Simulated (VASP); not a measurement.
OSZICAR of a VASP run on Cd₃₂Te₃₁:

File OSZICAR:
```
...
RMM:  13    -0.147090526902E+03   -0.94021E-04   -0.18064E-04   607   0.187E-02    0.542E-02
RMM:  14    -0.147090571294E+03   -0.44391E-04   -0.45578E-05   496   0.964E-03    0.442E-02
RMM:  15    -0.147090595232E+03   -0.23938E-04   -0.72589E-05   470   0.136E-02    0.335E-02
RMM:  16    -0.147090595419E+03   -0.18717E-06   -0.41671E-06   403   0.325E-03
   1 F= -.14709060E+03 E0= -.14709060E+03  d E =-.147091E+03
       N       E                     dE             d eps       ncg     rms          rms(c)
DAV:   1    -0.147095162555E+03   -0.45673E-02   -0.14257E+00   744   0.193E+00    0.227E-01
RMM:   2    -0.147096125951E+03   -0.96340E-03   -0.11046E-02   688   0.183E-01    0.545E-02
RMM:   3    -0.147096266832E+03   -0.14088E-03   -0.15178E-03   688   0.698E-02    0.509E-02
RMM:   4    -0.147096274707E+03   -0.78747E-05   -0.23472E-04   690   0.267E-02    0.334E-02
RMM:   5    -0.147096278881E+03   -0.41748E-05   -0.63684E-05   540   0.132E-02
   2 F= -.14709628E+03 E0= -.14709628E+03  d E =-.568346E-02
       N       E                     dE             d eps       ncg     rms          rms(c)
DAV:   1    -0.147100110185E+03   -0.38355E-02   -0.43162E+00   720   0.336E+00    0.393E-01
RMM:   2    -0.147102977388E+03   -0.28672E-02   -0.32962E-02   688   0.319E-01    0.935E-02
RMM:   3    -0.147103401047E+03   -0.42366E-03   -0.45597E-03   688   0.122E-01    0.901E-02
RMM:   4    -0.147103422385E+03   -0.21338E-04   -0.69298E-04   689   0.466E-02    0.595E-02
RMM:   5    -0.147103433072E+03   -0.10687E-04   -0.19185E-04   688   0.232E-02    0.124E-02
RMM:   6    -0.147103435831E+03   -0.27589E-05   -0.44476E-05   481   0.954E-03
   3 F= -.14710344E+03 E0= -.14710344E+03  d E =-.128404E-01
       N       E                     dE             d eps       ncg     rms          rms(c)
DAV:   1    -0.147094839832E+03    0.85932E-02   -0.17262E+01   704   0.672E+00    0.791E-01
RMM:   2    -0.147106225880E+03   -0.11386E-01   -0.13095E-01   688   0.639E-01    0.186E-01
RMM:   3    -0.147107893691E+03   -0.16678E-02   -0.18037E-02   688   0.243E-01    0.178E-01
RMM:   4    -0.147107975348E+03   -0.81657E-04   -0.27157E-03   689   0.926E-02    0.120E-01
RMM:   5    -0.147108012319E+03   -0.36972E-04   -0.77112E-04   690   0.463E-02    0.251E-02
RMM:   6    -0.147108022333E+03   -0.10014E-04   -0.16047E-04   639   0.182E-02    0.187E-02
RMM:   7    -0.147108023920E+03   -0.15866E-05   -0.29919E-05   447   0.874E-03
   4 F= -.14710802E+03 E0= -.14710802E+03  d E =-.174285E-01
       N       E                     dE             d eps       ncg     rms          rms(c)
DAV:   1    -0.147111255087E+03   -0.32328E-02   -0.24348E+00   736   0.246E+00    0.209E-01
RMM:   2    -0.147112541251E+03   -0.12862E-02   -0.14415E-02   688   0.216E-01    0.523E-02
RMM:   3    -0.147112736833E+03   -0.19558E-03   -0.20420E-03   688   0.822E-02    0.562E-02
RMM:   4    -0.147112743755E+03   -0.69221E-05   -0.29267E-04   689   0.309E-02    0.387E-02
RMM:   5    -0.147112747169E+03   -0.34148E-05   -0.80417E-05   625   0.155E-02
   5 F= -.14711275E+03 E0= -.14711275E+03  d E =-.472325E-02
       N       E                     dE             d eps       ncg     rms          rms(c)
DAV:   1    -0.147110987908E+03    0.17558E-02   -0.21915E+01   704   0.737E+00    0.625E-01
RMM:   2    -0.147122597466E+03   -0.11610E-01   -0.13021E-01   688   0.650E-01    0.156E-01
RMM:   3    -0.147124355429E+03   -0.17580E-02   -0.18382E-02   688   0.246E-01    0.169E-01
RMM:   4    -0.147124427112E+03   -0.71683E-04   -0.26455E-03   690   0.928E-02    0.123E-01
RMM:   5    -0.147124444072E+03   -0.16960E-04   -0.74199E-04   688   0.469E-02    0.284E-02
RMM:   6    -0.147124453404E+03   -0.93316E-05   -0.14003E-04   636   0.176E-02    0.187E-02
RMM:   7    -0.147124453709E+03   -0.30558E-06   -0.30711E-05   461   0.886E-03
   6 F= -.14712445E+03 E0= -.14712445E+03  d E =-.164298E-01
       N       E                     dE             d eps       ncg     rms          rms(c)
DAV:   1    -0.147079490269E+03    0.44963E-01   -0.87749E+01   688   0.147E+01    0.127E+00
RMM:   2    -0.147126446046E+03   -0.46956E-01   -0.52555E-01   688   0.133E+00    0.317E-01
RMM:   3    -0.147133400996E+03   -0.69550E-02   -0.73067E-02   688   0.492E-01    0.335E-01
RMM:   4    -0.147133763911E+03   -0.36291E-03   -0.10580E-02   691   0.187E-01    0.270E-01
RMM:   5    -0.147133731684E+03    0.32226E-04   -0.31701E-03   688   0.960E-02    0.573E-02
RMM:   6    -0.147133777516E+03   -0.45832E-04   -0.53265E-04   720   0.345E-02    0.398E-02
RMM:   7    -0.147133768129E+03    0.93872E-05   -0.11527E-04   661   0.172E-02    0.209E-02
RMM:   8    -0.147133770062E+03   -0.19329E-05   -0.27558E-05   448   0.851E-03
   7 F= -.14713377E+03 E0= -.14713377E+03  d E =-.257461E-01
       N       E                     dE             d eps       ncg     rms          rms(c)
DAV:   1    -0.147133116676E+03    0.65145E-03   -0.13902E+01   720   0.585E+00    0.564E-01
RMM:   2    -0.147140024663E+03   -0.69080E-02   -0.79561E-02   688   0.512E-01    0.130E-01
RMM:   3    -0.147141108089E+03   -0.10834E-02   -0.11412E-02   688   0.194E-01    0.118E-01
RMM:   4    -0.147141136518E+03   -0.28429E-04   -0.15993E-03   689   0.730E-02    0.813E-02
RMM:   5    -0.147141148393E+03   -0.11875E-04   -0.42749E-04   688   0.365E-02    0.203E-02
RMM:   6    -0.147141151964E+03   -0.35712E-05   -0.88458E-05   611   0.145E-02
   8 F= -.14714115E+03 E0= -.14714115E+03  d E =-.738190E-02
       N       E                     dE             d eps       ncg     rms          rms(c)
DAV:   1    -0.147141437361E+03   -0.28897E-03   -0.13931E+00   736   0.185E+00    0.170E-01
RMM:   2    -0.147142134925E+03   -0.69756E-03   -0.79483E-03   688   0.161E-01    0.402E-02
RMM:   3    -0.147142243357E+03   -0.10843E-03   -0.11327E-03   688   0.612E-02    0.412E-02
RMM:   4    -0.147142245193E+03   -0.18365E-05   -0.15853E-04   686   0.229E-02    0.265E-02
RMM:   5    -0.147142247786E+03   -0.25930E-05   -0.43761E-05   515   0.116E-02
   9 F= -.14714225E+03 E0= -.14714225E+03  d E =-.847772E-02
       N       E                     dE             d eps       ncg     rms          rms(c)
DAV:   1    -0.147139387605E+03    0.28576E-02   -0.55662E+00   704   0.370E+00    0.352E-01
RMM:   2    -0.147142163848E+03   -0.27762E-02   -0.31905E-02   688   0.323E-01    0.812E-02
RMM:   3    -0.147142601006E+03   -0.43716E-03   -0.45869E-03   688   0.123E-01    0.772E-02
RMM:   4    -0.147142610985E+03   -0.99796E-05   -0.64338E-04   689   0.462E-02    0.511E-02
RMM:   5    -0.147142618353E+03   -0.73680E-05   -0.17237E-04   684   0.231E-02    0.134E-02
RMM:   6    -0.147142619597E+03   -0.12435E-05   -0.36172E-05   468   0.935E-03
  10 F= -.14714262E+03 E0= -.14714262E+03  d E =-.884953E-02
       N       E                     dE             d eps       ncg     rms          rms(c)
DAV:   1    -0.147141936807E+03    0.68155E-03   -0.14113E+00   704   0.186E+00    0.184E-01
RMM:   2    -0.147142633379E+03   -0.69657E-03   -0.80655E-03   688   0.163E-01    0.424E-02
RMM:   3    -0.147142742536E+03   -0.10916E-03   -0.11629E-03   688   0.620E-02    0.356E-02
RMM:   4    -0.147142744684E+03   -0.21480E-05   -0.16223E-04   687   0.233E-02    0.242E-02
RMM:   5    -0.147142745074E+03   -0.38973E-06   -0.41558E-05   509   0.115E-02
  11 F= -.14714275E+03 E0= -.14714275E+03  d E =-.897501E-02
       N       E                     dE             d eps       ncg     rms          rms(c)
DAV:   1    -0.147142566912E+03    0.17777E-03   -0.35250E-01   704   0.931E-01    0.948E-02
RMM:   2    -0.147142739285E+03   -0.17237E-03   -0.19937E-03   688   0.808E-02    0.212E-02
RMM:   3    -0.147142766369E+03   -0.27084E-04   -0.28468E-04   686   0.307E-02    0.164E-02
RMM:   4    -0.147142767229E+03   -0.86044E-06   -0.39800E-05   510   0.114E-02
  12 F= -.14714277E+03 E0= -.14714277E+03  d E =-.899717E-02
       N       E                     dE             d eps       ncg     rms          rms(c)
DAV:   1    -0.147142721233E+03    0.45136E-04   -0.96481E-02   720   0.487E-01    0.495E-02
RMM:   2    -0.147142769203E+03   -0.47970E-04   -0.55059E-04   688   0.426E-02    0.109E-02
RMM:   3    -0.147142776407E+03   -0.72036E-05   -0.79346E-05   589   0.163E-02    0.873E-03
RMM:   4    -0.147142776450E+03   -0.43103E-07   -0.11121E-05   359   0.597E-03
  13 F= -.14714278E+03 E0= -.14714278E+03  d E =-.900639E-02
       N       E                     dE             d eps       ncg     rms          rms(c)
DAV:   1    -0.147142764350E+03    0.12057E-04   -0.24144E-02   712   0.243E-01    0.244E-02
RMM:   2    -0.147142776563E+03   -0.12213E-04   -0.13868E-04   664   0.214E-02    0.523E-03
RMM:   3    -0.147142778566E+03   -0.20028E-05   -0.20526E-05   385   0.818E-03    0.486E-03
RMM:   4    -0.147142778619E+03   -0.53369E-07   -0.28573E-06   344   0.283E-03
  14 F= -.14714278E+03 E0= -.14714278E+03  d E =-.900856E-02
       N       E                     dE             d eps       ncg     rms          rms(c)
DAV:   1    -0.147143581865E+03   -0.80330E-03   -0.17839E+00   704   0.205E+00    0.228E-01
RMM:   2    -0.147144558938E+03   -0.97707E-03   -0.11239E-02   688   0.186E-01    0.510E-02
RMM:   3    -0.147144710071E+03   -0.15113E-03   -0.16038E-03   688   0.711E-02    0.467E-02
RMM:   4    -0.147144714448E+03   -0.43772E-05   -0.22994E-04   689   0.270E-02    0.317E-02
RMM:   5    -0.147144716310E+03   -0.18625E-05   -0.63287E-05   534   0.137E-02
  15 F= -.14714472E+03 E0= -.14714472E+03  d E =-.193769E-02
```

Question: Which electronic solver shows in the log?

Answer: Both blocked Davidson (DAV) and RMM-DIIS (RMM) show: from the second ionic step on, each opens with one Davidson step and goes on with RMM-DIIS. The INCAR had ALGO = Fast.

Question: Can the final energy be trusted as converged?

Answer: Self-consistency was reached. It stopped with EDIFF = 1E-5, NELM = 100, NSW = 120 and EDIFFG = -0.03 after 15 ionic steps (PBE GGA, plane waves, VASP's PBE PAW potentials (set 64)). The supercell is sampled at Γ alone, which is coarse: total energies, pressure and levels can be off, energies of defects by several tenths of an eV.

The cell is a supercell with a defect, built from CdTe (zinc blende): vac_Te. The vacancy is neutral. Its four Cd neighbours started displaced outward and stayed so; this run tried no start with them drawn inward, so its energy is that of a local minimum and a lower one may exist. The run is not spin-polarised, so no state with unpaired spins was tried.
